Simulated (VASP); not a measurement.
A convergence study with VASP on Co (hcp): one setting is varied, all else stays as given below, so the limit is that of these other settings. The cell's lengths are 1 % over those of the tabulated start and one atom is moved, so it is off equilibrium.

```
Co
1.0
    1.26755    -2.19546     0.00000
    1.26755     2.19546     0.00000
    0.00000     0.00000     4.11070
Co
2
Cartesian
  1.26755   0.73182   1.02767
  1.32815  -0.73182   3.08302
```
Starting moments (μB, in the order of the record's atoms Co Co): 1.8 1.8.

Level of theory: PBE GGA, VASP's PBE PAW potentials (set 64) (plane waves; VASP). The tightest run used: 1000 eV cut-off, 18×18×10 Γ-centred mesh, first-order Methfessel-Paxton smearing of 0.10 eV, potentials Co.

Q: The settings run are ENCUT = 150; ENCUT = 200; ENCUT = 250; ENCUT = 300; ENCUT = 350; ENCUT = 400; ENCUT = 450; ENCUT = 500; ENCUT = 550; ENCUT = 600; ENCUT = 650; ENCUT = 700; ENCUT = 750; ENCUT = 800; ENCUT = 850; ENCUT = 1000. From which on does the energy per atom stay within 0.01 eV/atom of the tightest run?

A: From ENCUT = 350 on: it is off by 0.0058 there and by no more than 0.01 in any finer run, while ENCUT = 300 is off by 0.0100.
```csv
setting,E (eV/atom),pressure (GPa),largest force (eV/Å),moment (μB),plane waves,difference judged (eV/atom)
ENCUT = 150,-2.4119,-588.93,0.464,0.000,116,4.5998
ENCUT = 200,-6.5094,-120.80,0.063,3.209,162,0.5023
ENCUT = 250,-6.9819,-22.93,0.112,3.225,218,0.0298
ENCUT = 300,-7.0218,-10.98,0.117,3.232,287,0.0100
ENCUT = 350,-7.0175,-11.05,0.116,3.232,360,0.0058
ENCUT = 400,-7.0130,-11.16,0.117,3.231,428,0.0012
ENCUT = 450,-7.0120,-10.81,0.117,3.230,525,0.0002
ENCUT = 500,-7.0120,-10.65,0.117,3.230,592,0.0003
ENCUT = 550,-7.0120,-10.68,0.117,3.230,699,0.0002
ENCUT = 600,-7.0118,-10.72,0.117,3.230,782,0.0000
ENCUT = 650,-7.0117,-10.71,0.117,3.230,874,0.0000
ENCUT = 700,-7.0118,-10.67,0.117,3.230,989,0.0000
ENCUT = 750,-7.0118,-10.64,0.117,3.230,1093,0.0001
ENCUT = 800,-7.0118,-10.64,0.117,3.230,1194,0.0001
ENCUT = 850,-7.0118,-10.65,0.117,3.230,1320,0.0001
ENCUT = 1000,-7.0117,-10.65,0.117,3.230,1677,0.0000
```

Left out are rungs that failed or repeat a setting and relaxations that didn't move; long series are thinned to 24 rows.

The compound is Co in the hcp structure. The cell was not relaxed at this level, it is distorted from the ideal structure.
